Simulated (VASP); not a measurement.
A convergence study with VASP on Ni (fcc): one setting is varied, all else stays as given below, so the limit is that of these other settings.

```
Ni
1.0
    0.00000     1.76000     1.76000
    1.76000     0.00000     1.76000
    1.76000     1.76000     0.00000
Ni
1
Direct
  0.00000   0.00000   0.00000
```
Starting moments (μB, in the order of the record's atoms Ni): 0.8.

Level of theory: PBE GGA, VASP's PBE PAW potentials (set 64) (plane waves; VASP). The tightest run used: 550 eV cut-off, 28×28×28 Γ-centred mesh, tetrahedra with Blöchl corrections, potentials Ni.

| setting | E (eV/atom) | pressure (GPa) | moment (μB) | irreducible k-points |
|---|---|---|---|---|
| 3×3×3 mesh | -5.5221 | 1.29 | 0.379 | 4 |
| 4×4×4 mesh | -5.5362 | -2.44 | 0.376 | 8 |
| 5×5×5 mesh | -5.4343 | 0.74 | 0.549 | 10 |
| 6×6×6 mesh | -5.4910 | -1.30 | 0.483 | 16 |

Task: These are the cheaper rows. Estimate the results at 28×28×28 mesh, and how far the last row shown lies from them.

Result: 
```json
[
 {"quantity": "E (eV/atom)", "tightest run": "-5.4701", "last row shown is off by": "-0.0209"},
 {"quantity": "pressure (GPa)", "tightest run": "-0.42", "last row shown is off by": "-0.88"},
 {"quantity": "moment (μB)", "tightest run": "0.625", "last row shown is off by": "-0.142"}
]
```

The compound is Ni in the fcc structure. The cell was not relaxed at this level.
